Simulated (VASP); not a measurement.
## CrSe2 (space group P-3m1): computed properties

Method: LDA (Ceperley-Alder, Perdew-Zunger), VASP's LDA PAW potentials (set 64) (plane waves; VASP).

```
Quantity                                                                                                Result
----------------------------------  --------------------------------------------------------------------------
space group                                                                                        P-3m1 (164)
cell                                a = 3.147 Å, b = 3.147 Å, c = 6.119 Å, α = 90.00°, β = 90.00°, γ = 120.00°
volume per atom                                                                                  17.50 Å³/atom
band gap (over mesh and band path)                                    none (metal, semimetal or under 0.01 eV)
cell moment                                                                                            0.00 μB
band gap with spin-orbit coupling                                                              none (metallic)
density                                                                                             6.64 g/cm³
```

```
CrSe2
1.0
    3.14746     0.00000     0.00000
   -1.57373     2.72578     0.00000
    0.00000     0.00000     6.11915
Cr Se
1 2
Direct
  0.00000   0.00000   0.00000
  0.66667   0.33333   0.74555
  0.33333   0.66667   0.25445
```

The structure comes from a computed database's CrSe2 entry (P-3m1); how it stands against other phases isn't given here. It was relaxed first, which changed the volume by -16 %. Symmetry was kept, so distortions that lower it aren't found. The result is a non-magnetic state, with no moment on any site. Antiferromagnetic orders don't fit in this cell with its single Cr atom, so they aren't covered. Moments on Cr would tend to expand the lattice, so the cell and density given here hold for the non-magnetic state only.
